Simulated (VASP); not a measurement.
**Sound and unsound inputs on ZrNi**

Aim: change the input of a sound run on ZrNi piece by piece and see what each change does. All runs use PBEsol. The start is a cell from a database of measured crystal structures.

Main program and level: VASP 6.6.1; PBEsol, spin-polarised from a ferromagnetic start; plane waves and PAW (Zr_sv, Ni).

## 1. The starting structure

The structure is orthorhombic, space group Cmcm (No. 63). Conventional cell: a = 3.268 Å, b = 9.937 Å, c = 4.101 Å, α = 90.00°, β = 90.00°, γ = 90.00°. Zr has 7 Ni at 2.68 to 2.77 Å nearest. Nearest to Ni lie 2 Ni at 2.62 Å and 7 Zr at 2.68 to 2.77 Å. Farther neighbours are not listed.

As a file:

```cif
data_structure
_symmetry_space_group_name_H-M 'P 1'
_symmetry_Int_Tables_number 1
_cell_length_a 3.2680
_cell_length_b 4.1010
_cell_length_c 5.2303
_cell_angle_alpha 90.000
_cell_angle_beta 71.795
_cell_angle_gamma 90.000
_cell_volume 66.59
loop_
_atom_site_label
_atom_site_type_symbol
_atom_site_fract_x
_atom_site_fract_y
_atom_site_fract_z
_atom_site_occupancy
Zr1 Zr 0.36090 0.25000 0.27820 1
Zr2 Zr 0.63910 0.75000 0.72180 1
Ni3 Ni 0.08170 0.25000 0.83660 1
Ni4 Ni 0.91830 0.75000 0.16340 1
```

## 2. Reference run

A single point writes out density, ELF and potential. PBEsol restores the gradient expansion of exchange and is tuned for the cells of solids.

File INCAR:

```
SYSTEM = ZrNi
PREC = Accurate
ENCUT = 400
EDIFF = 1E-06
NELM = 100
ISMEAR = -1
SIGMA = 0.05
LREAL = .FALSE.
ALGO = Normal
GGA = PS
NBANDS = 32
ISPIN = 2
MAGMOM = 0 0 1 1
LASPH = .TRUE.
LMAXMIX = 4
LORBIT = 11
LWAVE = .FALSE.
LCHARG = .TRUE.
ISIF = 2
LELF = .TRUE.
LVHAR = .TRUE.
```

File POSCAR:

```
ZrNi
1.0
    3.2680000000      0.0000000000      0.0000000000
    0.0000000000      0.0000000000      4.1010000000
    1.6340000000     -4.9685000000      0.0000000000
Zr Ni
2 2
Direct
    0.3609000000      0.2500000000      0.2782000000
    0.6391000000      0.7500000000      0.7218000000
    0.0817000000      0.2500000000      0.8366000000
    0.9183000000      0.7500000000      0.1634000000
```

File KPOINTS:

```
Automatic mesh
0
Gamma
7 6 7
0 0 0
```

The projector-augmented-wave data sets are Zr_sv and Ni (PBE family, release 64).

Command:

```console
$ mpirun -np 4 vasp_std
```

What it wrote:

```text
[banner, memory and clock lines left out]
running    4 mpi-ranks, on    1 nodes
 distrk:  each k-point on    4 cores,    1 groups
 distr:  one band on    1 cores,    4 groups

 POSCAR found type information on POSCAR ZrNi
 POSCAR found :  2 types and       4 ions
|                                                                             |
|               ----> ADVICE to this user running VASP <----                  |
|                                                                             |
|     You enforced a specific xc type in the INCAR file but a different       |
|     [... a line on the potential file left out ...]
|     I HOPE YOU KNOW WHAT YOU ARE DOING!                                     |
|                                                                             |

 LDA part: xc-table for (Slater+PW92), standard interpolation
 POSCAR, INCAR and KPOINTS ok, starting setup
 FFT: planning ... GRIDC
 FFT: planning ... GRID_SOFT
 FFT: planning ... GRID
 WAVECAR not read
 entering main loop
       N       E                     dE             d eps       ncg     rms          rms(c)
DAV:   1     0.393166715433E+03    0.39317E+03   -0.17797E+04  8200   0.134E+03
DAV:   2    -0.475382195809E-01   -0.39321E+03   -0.37668E+03  8688   0.377E+02
DAV:   3    -0.327351542281E+02   -0.32688E+02   -0.31515E+02 12776   0.112E+02
DAV:   4    -0.356669547111E+02   -0.29318E+01   -0.29160E+01 12048   0.233E+01
DAV:   5    -0.357564629464E+02   -0.89508E-01   -0.89500E-01 11864   0.407E+00    0.272E+01
DAV:   6    -0.430314236418E+02   -0.72750E+01   -0.77994E+01  8928   0.106E+02    0.276E+01
DAV:   7    -0.323670573826E+02    0.10664E+02   -0.26894E+01 11360   0.590E+01    0.641E+00
DAV:   8    -0.326709462685E+02   -0.30389E+00   -0.37253E+00 11656   0.121E+01    0.706E+00
DAV:   9    -0.323220958196E+02    0.34885E+00   -0.17271E+00 11360   0.150E+01    0.180E+00
DAV:  10    -0.323178272165E+02    0.42686E-02   -0.74813E-02 10024   0.246E+00    0.953E-01
DAV:  11    -0.323155154008E+02    0.23118E-02   -0.11455E-02 12120   0.754E-01    0.396E-01
DAV:  12    -0.323153922607E+02    0.12314E-03   -0.89754E-04 11112   0.189E-01    0.246E-01
DAV:  13    -0.323150522446E+02    0.34002E-03   -0.55473E-04 10304   0.273E-01    0.918E-02
DAV:  14    -0.323150240650E+02    0.28180E-04   -0.87060E-05 12072   0.708E-02    0.445E-02
DAV:  15    -0.323150099865E+02    0.14078E-04   -0.18859E-05 10968   0.448E-02    0.131E-02
DAV:  16    -0.323150081002E+02    0.18864E-05   -0.46423E-06  8016   0.197E-02    0.283E-03
DAV:  17    -0.323150079409E+02    0.15925E-06   -0.40577E-07  4880   0.491E-03
   1 F= -.32315008E+02 E0= -.32304174E+02  d E =-.216671E-01  mag=     0.0000
```

The job ended after 26 s (4 MPI ranks of Intel Xeon 6975P-C (Granite Rapids), shared host; peak memory 0.64 GiB).

The logs omit lines about the potential files and the build; timing stands in the text.

From OUTCAR (step 2):

```text
ion  position               nearest neighbor table
   1  0.361  0.250  0.278-   4 2.68   4 2.68   4 2.68   4 2.68   3 2.74   3 2.74   3 2.77   2 3.43
                             2 3.43   2 3.43   2 3.43   2 3.44   2 3.44
   2  0.639  0.750  0.722-   3 2.68   3 2.68   3 2.68   3 2.68   4 2.74   4 2.74   4 2.77   1 3.43
                             1 3.43   1 3.43   1 3.43   1 3.44   1 3.44
   3  0.082  0.250  0.837-   4 2.62   4 2.62   2 2.68   2 2.68   2 2.68   2 2.68   1 2.74   1 2.74
                             1 2.77
   4  0.918  0.750  0.163-   3 2.62   3 2.62   1 2.68   1 2.68   1 2.68   1 2.68   2 2.74   2 2.74
                             2 2.77

  LATTYP: Found a base centered orthorhombic cell.
 ALAT       =     3.2680000000
 B/A-ratio  =     3.0406976744
 C/A-ratio  =     1.2548959608

 Subroutine GETGRP returns: Found  8 space group operations
 (whereof  4 operations were pure point group operations)

The static configuration has the point symmetry C_2h.
 The point group associated with its full space group is D_2h.

 Found     64 irreducible k-points:

   k-points           NKPTS =     64   k-points in BZ     NKDIM =     64   number of bands    NBANDS=     32

   dimension x,y,z NGX =    24 NGY =   28 NGZ =   36
   dimension x,y,z NGXF=    48 NGYF=   56 NGZF=   72

   ENCUT  =  400.0 eV  29.40 Ry    5.42 a.u.   5.33  6.69  8.53*2*pi/ulx,y,z

   NELECT =      44.0000    total number of electrons

 k-points in reciprocal lattice and weights: Automatic mesh
   0.00000000  0.00000000  0.00000000       0.003
   0.14285714  0.00000000  0.00000000       0.014
   0.28571429  0.00000000 -0.00000000       0.014
   0.42857143  0.00000000  0.00000000       0.014
   0.00000000  0.16666667  0.00000000       0.007
   0.14285714  0.16666667  0.00000000       0.027
   0.28571429  0.16666667 -0.00000000       0.027
   0.42857143  0.16666667  0.00000000       0.027
   0.00000000  0.33333333  0.00000000       0.007
[...]
0.00000000  0.50000000  0.42857143       0.007
  -0.14285714  0.50000000  0.42857143       0.007

 average (electrostatic) potential at core
       1 -74.1230       2 -74.1230       3 -82.0244       4 -82.0244

 E-fermi :   9.2879

 spin component 1
 k-point     1 :       0.0000    0.0000    0.0000
  band No.  band energies     occupation
    ...
     16       7.1453      1.00000
     17       7.3342      1.00000
     18       7.4508      1.00000
     19       7.5862      1.00000
     20       7.7356      1.00000
     21       9.3141      0.37205
     22       9.6413      0.00085
     23       9.7948      0.00004
     24      10.3096      0.00000
     25      11.5183      0.00000
    ...

 k-point     2 :       0.1429    0.0000    0.0000
  band No.  band energies     occupation
    ...
     17       7.3106      1.00000
     18       7.4963      1.00000
     19       7.5332      1.00000
     20       7.6930      1.00000
     21       8.8116      0.99993
     22       9.5489      0.00538
     23       9.8696      0.00001
     24      10.4312      0.00000
     25      10.5419      0.00000
     26      11.4954      0.00000
    ...

 k-point     3 :       0.2857    0.0000   -0.0000
  band No.  band energies     occupation
    ...
     18       7.5579      1.00000
     19       7.5913      1.00000
     20       7.6931      1.00000
     21       8.3892      1.00000
     22       8.9384      0.99908
     23       9.3821      0.13195
     24      10.2700      0.00000
     25      10.7932      0.00000
     26      11.1687      0.00000
     27      11.6565      0.00000
    ...

 k-point     4 :       0.4286    0.0000    0.0000
  band No.  band energies     occupation
    ...
     19       7.7730      1.00000
     20       7.9207      1.00000
     21       8.0677      1.00000
     22       8.4603      1.00000
     23       9.1323      0.95739
     24      10.0929      0.00000
     25      10.2084      0.00000
     26      11.3273      0.00000
     27      11.5171      0.00000
     28      12.9106      0.00000
    ...

 k-point     5 :       0.0000    0.1667    0.0000
  band No.  band energies     occupation
    ...
     17       7.4291      1.00000
     18       7.4716      1.00000
     19       7.5173      1.00000
     20       7.5450      1.00000
     21       9.1814      0.89391
     22       9.5286      0.00805
     23       9.7416      0.00011
     24      10.1079      0.00000
     25      10.9959      0.00000
     26      11.4395      0.00000
    ...

 k-point     6 :       0.1429    0.1667    0.0000
  band No.  band energies     occupation
    ...
     18       7.4700      1.00000
     19       7.5366      1.00000
     20       7.5978      1.00000
     21       8.9461      0.99893
     22       9.2554      0.65719
     23       9.6347      0.00097
     24      10.2271      0.00000
     25      10.4973      0.00000
     26      11.0208      0.00000
     27      11.7802      0.00000
    ...

  Total       -1.8414394     -1.9884413     -2.1286006      0.0000000      0.0000000      0.0000000
  in kB      -44.3068538    -47.8438650    -51.2162346      0.0000000      0.0000000      0.0000000
  external PRESSURE =     -47.7889845 kB  Pullay stress =       0.0000000 kB

  energy-cutoff  :      400.00
  volume of cell :       66.59
      direct lattice vectors                 reciprocal lattice vectors
     3.268000000  0.000000000  0.000000000     0.305997552  0.100633994  0.000000000
     0.000000000  0.000000000  4.101000000     0.000000000  0.000000000  0.243842965
     1.634000000 -4.968500000  0.000000000     0.000000000 -0.201267988  0.000000000

 POSITION                                       TOTAL-FORCE (eV/Angst)
 -----------------------------------------------------------------------------------
      1.63400     -1.38224      1.02525         0.000000      0.091042      0.000000
      3.26800     -3.58626      3.07575        -0.000000     -0.091042     -0.000000
      1.63400     -4.15665      1.02525         0.000000      0.019687      0.000000
      3.26800     -0.81185      3.07575        -0.000000     -0.019687     -0.000000
 -----------------------------------------------------------------------------------
    total drift:                                0.000000     -0.000000      0.000000

  FREE ENERGIE OF THE ION-ELECTRON SYSTEM (eV)
  ---------------------------------------------------
  free  energy   TOTEN  =       -32.3150079409 eV

  energy  without entropy=      -32.2933408710  energy(sigma->0) =      -32.30417441

 total charge
# of ion       s       p       d       tot
------------------------------------------
    1        2.222   5.984   1.574   9.779
    2        2.222   5.984   1.574   9.779
    3        0.598   0.470   8.315   9.383
    4        0.598   0.470   8.315   9.383
--------------------------------------------------
tot          5.639  12.907  19.777  38.323

 magnetization (x)
# of ion       s       p       d       tot
------------------------------------------
    1       -0.000   0.000  -0.000  -0.000
    2       -0.000   0.000  -0.000  -0.000
    3        0.000  -0.000   0.000   0.000
    4        0.000  -0.000   0.000   0.000
--------------------------------------------------
tot         -0.000  -0.000   0.000   0.000

[... 6 further parts left out ...]
```

The moments of the start collapse, so the state is non-magnetic; other starts or orders were not tried. With spin, VASP writes an ELF for each channel. The k-mesh is coarse for a metal. The PAW data sets were made with PBE, which is usual practice but a small mismatch for other functionals. At this level the cell is under a tension of 4.8 GPa, so at these settings it is away from equilibrium.

This step gave:

```yaml
scf_cycles: 17
electrons: 44
bands: 32
irreducible_k_points: 64
symmetry_operations: 8
free_energy_toten: -32.32 eV
energy_at_zero_smearing: -32.30 eV
fermi_energy: 9.288 eV
pressure: -4.779 GPa
metallic: yes
```

The spin moment in the PAW sphere vanishes on all atoms.

Force by atom:

| atom | x (eV/Å) | y (eV/Å) | z (eV/Å) | size |
| --- | --- | --- | --- | --- |
| Zr1 | 0.0000 | 0.0910 | 0.0000 | 0.0910 |
| Zr2 | 0.0000 | -0.0910 | 0.0000 | 0.0910 |
| Ni3 | 0.0000 | 0.0197 | 0.0000 | 0.0197 |
| Ni4 | 0.0000 | -0.0197 | 0.0000 | 0.0197 |

ELF of down spins in the bc plane of the conventional cell at fractional x = 0.000, with atoms of Zr and Ni within 0.2 Å of it. It is the smooth field of the valence electrons, not physical close to the nuclei.

Values, 6 rows by 16 columns, each cell a mean:
```
0.32 0.40 0.39 0.37 0.26 0.22 0.23 0.27 0.17 0.51 0.69 0.39 0.32 0.33 0.15 0.15
0.30 0.35 0.21 0.23 0.37 0.38 0.36 0.33 0.25 0.74 0.79 0.63 0.29 0.22 0.02 0.06
0.32 0.38 0.43 0.41 0.21 0.19 0.19 0.23 0.16 0.38 0.57 0.29 0.34 0.39 0.22 0.19
0.18 0.13 0.27 0.38 0.29 0.66 0.61 0.21 0.25 0.24 0.21 0.24 0.34 0.39 0.40 0.36
0.11 0.01 0.15 0.30 0.48 0.79 0.79 0.37 0.28 0.36 0.37 0.39 0.27 0.19 0.31 0.35
0.22 0.19 0.34 0.42 0.22 0.52 0.47 0.17 0.23 0.19 0.19 0.18 0.36 0.45 0.39 0.34
```
Columns run along b (9.9 Å), rows up along c (4.1 Å), edges of the conventional cell, whose origin can differ from the input's. Atoms in or near the plane, at fractional coordinates: Zr at (0.36, 0.25), Zr at (0.64, 0.75), Ni at (0.08, 0.25), Ni at (0.92, 0.75).

Electrostatic potential energy in the bc plane of the conventional cell at fractional x = 0.000, with atoms of Zr and Ni within 0.2 Å of it. With pseudopotentials it is smooth inside the atoms' cores, unlike the true potential.

Values in eV, 6 rows by 16 columns, each cell a mean:
```
 -1   1   1   2   1   0   0   1  -4 -35 -50 -25  -1  -5 -33 -23
 -4   1   0   1   3   3   3   2 -10 -54 -69 -42  -3 -15 -67 -53
  0   0   1   2   0  -4  -3   0  -3 -25 -38 -17   0  -2 -19 -13
-15 -36 -11   0 -15 -47 -43 -10   1   0  -1   1   2   1   1   1
-37 -71 -29  -2 -29 -66 -62 -20   1   3   3   3   2   0   0  -1
 -8 -21  -6   1 -10 -35 -32  -6   0  -2  -4  -1   2   1   0   0
```
Columns run along b (9.9 Å; values clipped at the 3rd and 97th percentile), rows up along c (4.1 Å), edges of the conventional cell, whose origin can differ from the input's. Atoms in or near the plane, at fractional coordinates: Zr at (0.36, 0.25), Zr at (0.64, 0.75), Ni at (0.08, 0.25), Ni at (0.92, 0.75).

Valence density in the bc plane of the conventional cell at fractional x = 0.000, with atoms of Zr and Ni within 0.2 Å of it. It is the smooth field of the valence electrons, not physical close to the nuclei.

Values in units of 1e0 e/Å³, 6 rows by 16 columns, each cell a mean:
```
0.3 0.2 0.2 0.1 0.1 0.2 0.2 0.2 0.2 1.5 2.7 0.9 0.2 0.5 2.8 1.8
0.4 0.2 0.2 0.1 0.1 0.1 0.2 0.2 0.4 3.1 5.2 2.0 0.3 1.1 8.6 5.6
0.3 0.3 0.2 0.2 0.1 0.2 0.2 0.2 0.2 0.9 1.7 0.6 0.2 0.4 1.5 1.0
1.1 3.2 0.9 0.2 0.6 2.4 2.0 0.4 0.2 0.2 0.2 0.1 0.1 0.2 0.2 0.3
3.2 9.8 2.4 0.3 1.2 4.7 4.2 0.8 0.2 0.2 0.1 0.1 0.1 0.1 0.2 0.3
0.6 1.6 0.6 0.2 0.4 1.5 1.3 0.3 0.2 0.2 0.2 0.2 0.1 0.2 0.3 0.3
```
Columns run along b (9.9 Å), rows up along c (4.1 Å), edges of the conventional cell, whose origin can differ from the input's. Atoms in or near the plane, at fractional coordinates: Zr at (0.36, 0.25), Zr at (0.64, 0.75), Ni at (0.08, 0.25), Ni at (0.92, 0.75).

The pressure is -4.78 GPa and the largest force 0.091 eV/Å, so the cell is not at a minimum at these settings.

(Part 1 of 4 ends here.)

[Lines on the potential files, build, host, timing and source positions are cut from VASP's logs without a mark.]

[Logs are printed without paths, hosts, clocks, repeated set-up lines and the standing remarks that a program may print on its own settings, such as how far it seeks lower states.]

[Hosts, paths, dates, database ids (printed as entryN), source tags and the programs' standing remarks are cut or masked in the printed files.]

[A measured line is paired with the nearest computed mode of its activity, which favours agreement.]

[In band tables of VASP the shares of atoms and orbitals are scaled to a sum of 1 inside the atoms' spheres.]
